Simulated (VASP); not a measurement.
Output of a VASP run:

File OSZICAR:
```
       N       E                     dE             d eps       ncg     rms          rms(c)
DAV:   1     0.516819421703E+03    0.51682E+03   -0.23451E+04  6008   0.178E+03
DAV:   2    -0.220262219891E+01   -0.51902E+03   -0.46976E+03  6524   0.452E+02
DAV:   3    -0.658583530135E+02   -0.63656E+02   -0.62612E+02  6972   0.189E+02
DAV:   4    -0.675262369055E+02   -0.16679E+01   -0.16626E+01  6804   0.332E+01
DAV:   5    -0.675856894746E+02   -0.59453E-01   -0.59478E-01  8222   0.559E+00    0.215E+01
DAV:   6    -0.547068708195E+02    0.12879E+02   -0.53053E+01  7920   0.807E+01    0.271E+01
DAV:   7    -0.515553633310E+02    0.31515E+01   -0.49062E+00  7858   0.299E+01    0.150E+01
DAV:   8    -0.516601487368E+02   -0.10479E+00   -0.16784E+00  7508   0.161E+01    0.878E+00
DAV:   9    -0.523263186959E+02   -0.66617E+00   -0.13162E+00  7262   0.102E+01    0.184E+00
DAV:  10    -0.522982796869E+02    0.28039E-01   -0.11109E-01  7940   0.502E+00    0.969E-01
DAV:  11    -0.523221789829E+02   -0.23899E-01   -0.61913E-02  7284   0.280E+00    0.563E-01
DAV:  12    -0.523256133969E+02   -0.34344E-02   -0.55727E-03  8488   0.806E-01    0.193E-01
DAV:  13    -0.523268660679E+02   -0.12527E-02   -0.89939E-04  7984   0.389E-01    0.551E-02
DAV:  14    -0.523268509367E+02    0.15131E-04   -0.10228E-04  7904   0.940E-02    0.312E-02
DAV:  15    -0.523268595211E+02   -0.85843E-05   -0.39793E-05  6684   0.556E-02    0.143E-02
DAV:  16    -0.523268635944E+02   -0.40733E-05   -0.60561E-06  8154   0.302E-02    0.544E-03
DAV:  17    -0.523268657691E+02   -0.21747E-05   -0.18602E-06  8144   0.131E-02    0.163E-03
DAV:  18    -0.523268657947E+02   -0.25529E-07   -0.95212E-08  4260   0.379E-03
   1 F= -.52326866E+02 E0= -.52326866E+02  d E =0.000000E+00  mag=     6.0000
       N       E                     dE             ncg
       N       E                     dE             ncg
```

**OUTCAR**
```
------------------------ aborting loop because EDIFF is reached ----------------------------------------
  FORCE on cell =-STRESS in cart. coord.  units (eV):
  Direction    XX          YY          ZZ          XY          YZ          ZX
  --------------------------------------------------------------------------------------
  Total        0.0474796      0.0474796     -0.0539249     -0.0000000      0.0000000      0.0000000
  in kB        1.1005215      1.1005215     -1.2499174     -0.0000000      0.0000000      0.0000000
  external PRESSURE =       0.3170418 kB  Pullay stress =       0.0000000 kB
  volume of cell :       69.12
      direct lattice vectors                 reciprocal lattice vectors
     4.645270115  0.000000000  0.000000000     0.215272734  0.000000000  0.000000000
     0.000000000  4.645270115  0.000000000     0.000000000  0.215272734  0.000000000
     0.000000000  0.000000000  3.203293669     0.000000000  0.000000000  0.312178683
 POSITION                                       TOTAL-FORCE (eV/Angst)
 -----------------------------------------------------------------------------------
      0.00000      0.00000      0.00000         0.000000      0.000000      0.000000
      2.32264      2.32264      1.60165         0.000000      0.000000      0.000000
      1.41200      1.41200      0.00000         0.008386      0.008386      0.000000
      3.23327      3.23327      0.00000        -0.008386     -0.008386     -0.000000
      0.91064      3.73463      1.60165        -0.008386      0.008386      0.000000
      3.73463      0.91064      1.60165         0.008386     -0.008386     -0.000000
 -----------------------------------------------------------------------------------
    total drift:                               -0.000000      0.000000     -0.000000
  FREE ENERGIE OF THE ION-ELECTRON SYSTEM (eV)
  ---------------------------------------------------
  free  energy   TOTEN  =       -52.3268657947 eV

  energy  without entropy=      -52.3268657947  energy(sigma->0) =      -52.32686579

 total charge

# of ion       s       p       d       tot
------------------------------------------
    1        0.253   0.328   7.059   7.640
    2        0.253   0.328   7.059   7.640
    3        1.738   4.398   0.000   6.135
    4        1.738   4.398   0.000   6.135
    5        1.738   4.398   0.000   6.135
    6        1.738   4.398   0.000   6.135
--------------------------------------------------
tot          7.456  18.247  14.118  39.821

 magnetization (x)

# of ion       s       p       d       tot
------------------------------------------
    1        0.018   0.017   2.740   2.775
    2        0.018   0.017   2.740   2.775
    3        0.008   0.090   0.000   0.098
    4        0.008   0.090   0.000   0.098
    5        0.008   0.090   0.000   0.098
    6        0.008   0.090   0.000   0.098
--------------------------------------------------
tot          0.067   0.396   5.480   5.943
```
(Selected blocks of OUTCAR.)

### POSCAR
```
CoF2
1
    4.6452701148     0.0000000000     0.0000000000
    0.0000000000     4.6452701148     0.0000000000
    0.0000000000     0.0000000000     3.2032936688
Co F
2 4
Direct
  0.0000000000   0.0000000000   0.0000000000
  0.5000000000   0.5000000000   0.5000000000
  0.3039642990   0.3039642990   0.0000000000
  0.6960357010   0.6960357010   0.0000000000
  0.1960357010   0.8039642990   0.5000000000
  0.8039642990   0.1960357010   0.5000000000
```

### Question
Reconstruct the remaining input files.

### Answer
Several could match; the one computed here: the input of the run itself, r2SCAN meta-GGA, plane waves, VASP's PBE PAW potentials (set 64).

File KPOINTS:
```
K-points
0
G
 6 6 8
0 0 0
```

### INCAR
```
PREC = Accurate
EDIFF = 1E-7
ISMEAR = -5   # tetrahedra, Bloechl
NEDOS = 601
LORBIT = 11   # lm-projected
ENCUT = 520   # plane-wave cut-off (eV)
LWAVE = .FALSE.
LMIXTAU = .TRUE.
LCHARG = .FALSE.
LREAL = .FALSE.
SYSTEM = CoF2
METAGGA = R2SCAN
ALGO = Normal   # blocked Davidson
LEFG = .TRUE.
ISPIN = 2   # spin-polarised
NELM = 100   # most electronic steps
LMAXMIX = 4   # l cut-off of mixed one-centre charges
LASPH = .TRUE.   # aspherical one-centre terms
ISIF = 2   # forces and stress, cell fixed
```

KPOINTS_OPT:
```
k-points along high-symmetry lines
6
Line-mode
Reciprocal
  0.000000   0.000000   0.000000 ! GAMMA
  0.000000   0.500000   0.000000 ! X

  0.000000   0.500000   0.000000 ! X
  0.500000   0.500000   0.000000 ! M

  0.500000   0.500000   0.000000 ! M
  0.000000   0.000000   0.000000 ! GAMMA

  0.000000   0.000000   0.000000 ! GAMMA
  0.000000   0.000000   0.500000 ! Z

  0.000000   0.000000   0.500000 ! Z
  0.000000   0.500000   0.500000 ! R

  0.000000   0.500000   0.500000 ! R
  0.500000   0.500000   0.500000 ! A

  0.500000   0.500000   0.500000 ! A
  0.000000   0.000000   0.500000 ! Z

  0.000000   0.500000   0.000000 ! X
  0.000000   0.500000   0.500000 ! R

  0.500000   0.500000   0.000000 ! M
  0.500000   0.500000   0.500000 ! A
```

POTCAR, in this order: Co F (PBE.64 set). Program: vasp_std. The INCAR's line for the spin-polarised start is left out here.

The run has a spin-polarised start. Other spin orders were not tried in this run.

The structure comes from a computed database's CoF2 entry (P4_2/mnm); how it stands against other phases isn't given here. It was relaxed first.
